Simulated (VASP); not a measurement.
## A VASP study of CsNaBr2 (PBE + TS): structure first, properties next

What structure does CsNaBr2 take at this level, and what are its properties? The steps: rough relaxation of the start cell, relaxing cell and atoms (PBE + TS), density, ELF and potential (PBE + TS), bands along the symmetry lines (PBE + TS), density of states (PBE + TS), band structure (PBE + TS + SOC), band structure (HSE06), core-level energies (PBE + TS), total energy, forces and stress (PBE + TS), changed input and ionic relaxation at fixed cell (PBE + TS), changed input. The cell is invented: it takes the structure of a Materials Project entry for NaCl (space group 225 there), with some of its atoms replaced by other elements, volume scaled by an estimate. It may not be a known or stable phase.

Program: VASP 6.6.1. Level of theory: PBE with TS; plane waves and PAW (Cs_sv, Br, Na_pv), in the first sound run; inputs show where later runs differ. Results are calculated unless marked as measured.

**1. Set-up**

Before any relaxation, the start is as follows. It takes space group R-3m (No. 166, trigonal). The conventional cell has a = 4.452 Å, b = 4.452 Å, c = 21.809 Å, α = 90.00°, β = 90.00°, γ = 120.00°. Cs has 6 Br at 3.15 Å nearest. Br has 3 Cs at 3.15 Å and 3 Na at 3.15 Å nearest. Nearest to Na lie 6 Br at 3.15 Å. It derives from NaCl. it takes the structure of a Materials Project entry for NaCl (space group 225 there), with some of its atoms replaced by other elements, volume scaled by an estimate. Farther neighbours and most contacts between anions are not listed.

Structure file:

```
Cs Br Na
1.0
     2.22589    1.28512    7.26972
    -2.22589    1.28512    7.26972
     0.00000   -2.57023    7.26972
Cs Br Na
1 2 1
Direct
  0.00000 0.00000 0.00000
  0.75000 0.75000 0.75000
  0.25000 0.25000 0.25000
  0.50000 0.50000 0.50000
```

**2. Rough relaxation of the start cell**

The start is only an estimate, so a cheap relaxation brings it near a minimum before any careful run. PBE, the usual starting point, adds the gradient of the density. A dispersion term adds the long-range attraction that semilocal functionals lack. The Tkatchenko-Scheffler scheme scales free-atom polarisabilities by Hirshfeld volumes.

Input file INCAR:

```
SYSTEM = CsNaBr2
PREC = Normal
ENCUT = 400
EDIFF = 1E-05
NELM = 60
ISMEAR = -1
SIGMA = 0.05
LREAL = .FALSE.
ALGO = Fast
GGA = PE
IVDW = 20
NBANDS = 21
LORBIT = 11
LWAVE = .FALSE.
LCHARG = .FALSE.
KPAR = 2
IBRION = 2
NSW = 40
ISIF = 3
EDIFFG = -0.04
```

Input file POSCAR:

```
CsNaBr2
1.0
    2.2258880000      1.2851170000      7.2697190000
   -2.2258880000      1.2851170000      7.2697190000
    0.0000000000     -2.5702340000      7.2697190000
Cs Br Na
1 2 1
Direct
    0.0000000000      0.0000000000      0.0000000000
    0.7500000000      0.7500000000      0.7500000000
    0.2500000000      0.2500000000      0.2500000000
    0.5000000000      0.5000000000      0.5000000000
```

Input file KPOINTS:

```
Automatic mesh
0
Gamma
4 4 4
0 0 0
```

PAW data sets: Cs_sv, Br and Na_pv (PBE family, release 64).

Launch:

```
> mpirun -np 2 vasp_std
```

Numbers of over 12 decimals in the logs are rounded to 6 here.

The program printed:

```text
[banner, memory and clock lines left out]
running    2 mpi-ranks, on    1 nodes
 distrk:  each k-point on    1 cores,    2 groups
 distr:  one band on    1 cores,    1 groups

 POSCAR found type information on POSCAR CsBrNa
 POSCAR found :  3 types and       4 ions
 LDA part: xc-table for (Slater+PW92), standard interpolation
 POSCAR, INCAR and KPOINTS ok, starting setup
 FFT: planning ... GRIDC
 FFT: planning ... GRID_SOFT
 FFT: planning ... GRID
 WAVECAR not read
 entering main loop
       N       E                     dE             d eps       ncg     rms          rms(c)
DAV:   1     0.219784031165E+03    0.21978E+03   -0.11774E+04   546   0.108E+03
DAV:   2     0.825085232678E+01   -0.21153E+03   -0.20067E+03   705   0.256E+02
DAV:   3    -0.110414892656E+02   -0.19292E+02   -0.19193E+02   646   0.861E+01
DAV:   4    -0.114406834168E+02   -0.39919E+00   -0.39801E+00   682   0.145E+01
DAV:   5    -0.114483740979E+02   -0.76907E-02   -0.76887E-02   652   0.188E+00    0.330E+00
RMM:   6    -0.110239092642E+02    0.42446E+00   -0.61010E-01   548   0.295E+00    0.182E+00
RMM:   7    -0.109789783603E+02    0.44931E-01   -0.60622E-01   548   0.265E+00    0.988E-01
RMM:   8    -0.109925298165E+02   -0.13551E-01   -0.64258E-02   558   0.145E+00    0.398E-01
RMM:   9    -0.109858247850E+02    0.67050E-02   -0.12043E-02   635   0.634E-01    0.162E-01
RMM:  10    -0.109858172360E+02    0.75489E-05   -0.32685E-03   664   0.268E-01    0.826E-02
RMM:  11    -0.109859484468E+02   -0.13121E-03   -0.51148E-04   568   0.135E-01    0.236E-02
RMM:  12    -0.109859428155E+02    0.56313E-05   -0.14930E-04   566   0.650E-02    0.130E-02
RMM:  13    -0.109859407174E+02    0.20981E-05   -0.25818E-05   467   0.319E-02
 augmentation electrons   30.536757
 total        electrons   30.536757
 augmentation electrons   713.688973738239
 total        electrons   713.688973738239
 augmentation electrons  0.143108
 soft         electrons   30.393651
 total        electrons   30.536759
 translations:           2           2           2
   1 F= -.14631213E+02 E0= -.14631213E+02  d E =-.146312E+02
 curvature:   0.00 expect dE= 0.000E+00 dE for cont linesearch  0.000E+00
 trial: gam= 0.00000 g(F)=  0.318E+00 g(S)=  0.283E-01 ort = 0.000E+00 (trialstep = 0.100E+01)
 search vector abs. value=  0.347E+00
 bond charge predicted
       N       E                     dE             d eps       ncg     rms          rms(c)
DAV:   1    -0.111876974682E+02   -0.20175E+00   -0.24958E+01   571   0.281E+01    0.281E+00
RMM:   2    -0.111365605598E+02    0.51137E-01   -0.98050E-01   583   0.607E+00    0.102E+00
RMM:   3    -0.111201356216E+02    0.16425E-01   -0.23496E-01   624   0.306E+00    0.737E-01
RMM:   4    -0.111167632861E+02    0.33723E-02   -0.31179E-02   618   0.122E+00    0.307E-01
RMM:   5    -0.111168264880E+02   -0.63202E-04   -0.94494E-03   614   0.550E-01    0.630E-02
RMM:   6    -0.111167887494E+02    0.37739E-04   -0.17719E-03   615   0.285E-01    0.538E-02
RMM:   7    -0.111168194084E+02   -0.30659E-04   -0.35628E-04   622   0.121E-01    0.295E-02
RMM:   8    -0.111168078576E+02    0.11551E-04   -0.13216E-04   527   0.631E-02    0.117E-02
RMM:   9    -0.111168065137E+02    0.13439E-05   -0.17241E-05   374   0.319E-02
 augmentation electrons   30.313897
 total        electrons   30.313897
 augmentation electrons   560.824617210739
 total        electrons   560.824617210739
 augmentation electrons -7.761370865729764E-002
 soft         electrons   30.391512
 total        electrons   30.313898
 translations:           2           2           2
   2 F= -.15011038E+02 E0= -.15011038E+02  d E =-.379825E+00
[... from here on, the cycles between the ionic steps are left out ...]
   3 F= -.15880556E+02 E0= -.15880556E+02  d E =-.124934E+01
   4 F= -.13793834E+02 E0= -.13793834E+02  d E =0.837379E+00
   5 F= -.15969453E+02 E0= -.15969453E+02  d E =-.133824E+01
   6 F= -.16037721E+02 E0= -.16037721E+02  d E =-.140651E+01
   7 F= -.16032762E+02 E0= -.16032762E+02  d E =-.140155E+01
   8 F= -.16139243E+02 E0= -.16139243E+02  d E =-.106481E+00
   9 F= -.16140185E+02 E0= -.16140185E+02  d E =-.107423E+00
  10 F= -.16131716E+02 E0= -.16131716E+02  d E =-.989534E-01
  11 F= -.16206612E+02 E0= -.16206612E+02  d E =-.748966E-01
  12 F= -.16231782E+02 E0= -.16231782E+02  d E =-.100066E+00
  13 F= -.16238828E+02 E0= -.16238828E+02  d E =-.107113E+00
  14 F= -.16242314E+02 E0= -.16242314E+02  d E =-.110598E+00
  15 F= -.16208300E+02 E0= -.16208300E+02  d E =0.340138E-01
  16 F= -.16237854E+02 E0= -.16237854E+02  d E =0.445953E-02
  17 F= -.16239007E+02 E0= -.16239007E+02  d E =0.330643E-02
 curvature:  -0.43 expect dE=-0.133E-02 dE for cont linesearch -0.191E-05
 trial: gam= 0.22224 g(F)=  0.191E-02 g(S)=  0.116E-02 ort =-0.276E-03 (trialstep = 0.187E+01)
 search vector abs. value=  0.379E-02
 bond charge predicted
       N       E                     dE             d eps       ncg     rms          rms(c)
DAV:   1    -0.110091139462E+02    0.19050E-01   -0.91846E-01   551   0.485E+00    0.406E-01
RMM:   2    -0.110100355383E+02   -0.92159E-03   -0.33292E-02   556   0.997E-01    0.131E-01
RMM:   3    -0.110097396333E+02    0.29591E-03   -0.39014E-03   610   0.428E-01    0.971E-02
RMM:   4    -0.110096661057E+02    0.73528E-04   -0.99862E-04   631   0.192E-01    0.416E-02
RMM:   5    -0.110096768157E+02   -0.10710E-04   -0.15189E-04   610   0.861E-02    0.139E-02
RMM:   6    -0.110096790026E+02   -0.21869E-05   -0.22547E-05   407   0.316E-02
 augmentation electrons   30.286406
 total        electrons   30.286406
 augmentation electrons   504.962379458623
 total        electrons   504.962379458623
 augmentation electrons -9.599638314022102E-002
 soft         electrons   30.382406
 total        electrons   30.286409
 translations:           2           2           2
  18 F= -.16241838E+02 E0= -.16241838E+02  d E =-.283076E-02
 trial-energy change:   -0.002831  1 .order   -0.003243   -0.005608   -0.000877
 step:   2.2134(harm=  2.2134)  dis= 0.02086  next Energy=   -16.242332 (dE=-0.332E-02)
 reached required accuracy - stopping structural energy minimisation
```

Elapsed: 2.2 min, on 2 MPI ranks of Intel Xeon 6975P-C (Granite Rapids), shared host; peak memory 0.53 GiB.

The logs omit lines about the potential files and the build; timing stands in the text.

OUTCAR, selected parts (step 2):

```text
ion  position               nearest neighbor table
   1  0.000  0.000  0.000-
   2  0.750  0.750  0.750-
   3  0.250  0.250  0.250-
   4  0.500  0.500  0.500-

  LATTYP: Found a trigonal (rhomboedric) cell.
 ALAT       =     7.7107014876
 COS(alpha) =     0.8333333018

 Subroutine GETGRP returns: Found 12 space group operations
 (whereof 12 operations were pure point group operations)

The static configuration has the point symmetry D_3d.

 Found     13 irreducible k-points:

   k-points           NKPTS =     13   k-points in BZ     NKDIM =     13   number of bands    NBANDS=     21

   dimension x,y,z NGX =    40 NGY =   40 NGZ =   40
   dimension x,y,z NGXF=    80 NGYF=   80 NGZF=   80

   ENCUT  =  400.0 eV  29.40 Ry    5.42 a.u.  12.57 12.57 12.57*2*pi/ulx,y,z

   NELECT =      30.0000    total number of electrons

 k-points in reciprocal lattice and weights: Automatic mesh
   0.00000000  0.00000000  0.00000000       0.016
   0.25000000 -0.00000000  0.00000000       0.094
   0.50000000 -0.00000000  0.00000000       0.047
   0.25000000  0.25000000  0.00000000       0.094
   0.50000000  0.25000000  0.00000000       0.188
  -0.25000000  0.25000000  0.00000000       0.094
   0.50000000  0.50000000  0.00000000       0.047
   0.25000000  0.25000000  0.25000000       0.031
   0.50000000  0.25000000  0.25000000       0.094
  -0.25000000  0.25000000  0.25000000       0.094
   0.50000000  0.50000000  0.25000000       0.094
  -0.25000000  0.50000000  0.25000000       0.094
   0.50000000  0.50000000  0.50000000       0.016

 average (electrostatic) potential at core
       1 -48.5202       2 -62.4176       3 -62.4176       4 -45.9353

 E-fermi :   2.2116

 k-point     1 :       0.0000    0.0000    0.0000
  band No.  band energies     occupation
    ...
     11       0.6716      2.00000
     12       0.6716      2.00000
     13       0.9722      2.00000
     14       1.0725      2.00000
     15       1.0725      2.00000
     16       5.1883      0.00000
     17       6.7576      0.00000
     18       7.8014      0.00000
     19       7.8014      0.00000
     20       7.8508      0.00000
    ...

 k-point     2 :       0.2500   -0.0000    0.0000
  band No.  band energies     occupation
    ...
     11      -0.1054      2.00000
     12       0.0293      2.00000
     13       0.4241      2.00000
     14       0.5808      2.00000
     15       0.9036      2.00000
     16       5.9019      0.00000
     17       7.3153      0.00000
     18       8.1495      0.00000
     19       8.9739      0.00000
     20       9.2561      0.00000
    ...

 k-point     3 :       0.5000   -0.0000    0.0000
  band No.  band energies     occupation
    ...
     11      -0.8879      2.00000
     12      -0.3152      2.00000
     13       0.1777      2.00000
     14       0.6698      2.00000
     15       0.7639      2.00000
     16       5.2568      0.00000
     17       7.4126      0.00000
     18       8.2193      0.00000
     19       9.2119      0.00000
     20       9.3434      0.00000
    ...

  Hirshfeld charges:
            ion         q(e)
   ------------------------------
      1     Cs       0.22848169
      2     Br      -0.18550292
      3     Br      -0.18550292
      4     Na       0.14252414

  Number of pair interactions contributing to vdW energy:   48946

  Edisp (eV):   -5.23216

  Total      -0.07539    -0.07539     0.02984     0.00000    -0.00000     0.00000
  in kB      -1.13086    -1.13086     0.44763     0.00000    -0.00000     0.00000
  external pressure =       -0.60 kB  Pullay stress =        0.00 kB

  energy-cutoff  :      400.00
  volume of cell :      106.80
      direct lattice vectors                 reciprocal lattice vectors
     1.979692749  1.142976117  7.866871720     0.252564445  0.145818153  0.042371777
    -1.979692749  1.142976117  7.866871720    -0.252564445  0.145818153  0.042371777
     0.000000000 -2.285952234  7.866871720     0.000000000 -0.291636307  0.042371777

 POSITION                                       TOTAL-FORCE (eV/Angst)
 -----------------------------------------------------------------------------------
     -0.00000     -0.00000      0.00000         0.000000      0.000000      0.000000
      0.00000      0.00000     18.12920         0.000000      0.000000     -0.021195
      0.00000      0.00000      5.47142         0.000000      0.000000      0.021195
      0.00000      0.00000     11.80031         0.000000     -0.000000      0.000000
 -----------------------------------------------------------------------------------
    total drift:                                0.000000      0.000000     -0.000000

  FREE ENERGIE OF THE ION-ELECTRON SYSTEM (eV)
  ---------------------------------------------------
  free  energy   TOTEN  =       -16.2418381719 eV

  energy  without entropy=      -16.2418381719  energy(sigma->0) =      -16.24183817

 reached required accuracy - stopping structural energy minimisation

 total charge
# of ion       s       p       d       tot
------------------------------------------
    1        1.848   4.713   0.069   6.629
    2        1.605   3.356   0.006   4.967
    3        1.605   3.356   0.006   4.967
    4        0.064   6.002   0.000   6.065
--------------------------------------------------
tot          5.122  17.426   0.081  22.629

[... 3 further parts left out ...]
```

The gap is read on the k-mesh alone, so it is an upper bound where the band edges lie off the mesh. Plain TS starts from free neutral atoms, whose polarisability is far too large for alkali and alkaline-earth ions, so it can overbind such cells badly. This relaxation is a rough one on cheap settings, only to bring the start near its minimum. After so large a change of volume the plane waves of the start cell no longer fit, so the final stress carries a basis-set error. The run keeps the 12 symmetry operations of its start, so it cannot find a distortion of lower symmetry.

The steps of the relaxation:

```tsv
step	energy less that of the first step (eV)	largest force (eV/Å)	pressure (GPa)	volume (Å³)
1	0.0000	1.8162	-1.03	124.77
2	-0.3798	1.5987	-1.64	121.18
3	-1.2493	0.4808	-2.02	110.78
4	0.8374	5.1685	16.62	91.60
5	-1.3382	0.2326	-1.71	108.69
6	-1.4065	0.3876	-0.82	105.20
7	-1.4015	0.1947	-1.15	106.21
8	-1.5080	0.4550	2.63	99.55
9	-1.5090	0.4153	1.92	100.45
10	-1.5005	0.3571	0.93	101.76
11	-1.5754	0.2889	0.67	103.63
12	-1.6006	0.2484	0.57	104.59
13	-1.6076	0.1834	0.88	106.38
14	-1.6111	0.2176	0.79	105.47
15	-1.5771	0.0371	-1.53	109.97
16	-1.6066	0.1403	-0.38	107.41
17	-1.6078	0.1406	-0.27	107.21
18	-1.6106	0.0212	-0.06	106.80
```

```tsv
conventional cell, symmetrised	before	after	change
a (Å)	4.452	3.959	-11.1 %
b (Å)	4.452	3.959	-11.1 %
c (Å)	21.809	23.601	+8.2 %
volume (Å³/atom)	31.19	26.70	-14.4 %
```

The atoms that moved most (Å, as changes of fractional coordinates times the final cell):

```tsv
atom	dx	dy	dz	length
Br3	0.000	0.000	-0.429	0.429
Br2	0.000	0.000	0.429	0.429
```

Final coordinates:

```xyz
4
Lattice="1.9797 1.1430 7.8669 -1.9797 1.1430 7.8669 0.0000 -2.2860 7.8669" Properties=species:S:1:pos:R:3 pbc="T T T"
Cs    0.0000    0.0000    0.0000
Br    0.0000    0.0000   18.1292
Br    0.0000    0.0000    5.4714
Na    0.0000    0.0000   11.8003
```

This step gave:

```yaml
electrons: 30
bands: 21
irreducible_k_points: 13
symmetry_operations: 12
free_energy_toten: -16.24 eV
fermi_energy: 2.212 eV
pressure: -0.06047 GPa
metallic: no
valence_top_at_k: 0, 0, 0
conduction_bottom_at_k: 0.5, 0.5, 0
least_direct_gap_at_k: 0, 0, 0
scf_cycles_over_all_ionic_steps: 148
gap_on_the_k_mesh: 3.927 eV
least_direct_gap_on_the_k_mesh: 4.116 eV
```

It ends with a largest force of 0.021 eV/Å and a pressure of -0.06 GPa.

(Part 1 of 6 ends here.)

[Lines on the potential files, build, host, timing and source positions are cut from VASP's logs without a mark.]

[Logs are printed without paths, hosts, clocks, repeated set-up lines and the standing remarks that a program may print on its own settings, such as how far it seeks lower states.]

[Hosts, paths, dates, database ids (printed as entryN), source tags and the programs' standing remarks are cut or masked in the printed files.]

[A measured line is paired with the nearest computed mode of its activity, which favours agreement.]

[In band tables of VASP the shares of atoms and orbitals are scaled to a sum of 1 inside the atoms' spheres.]
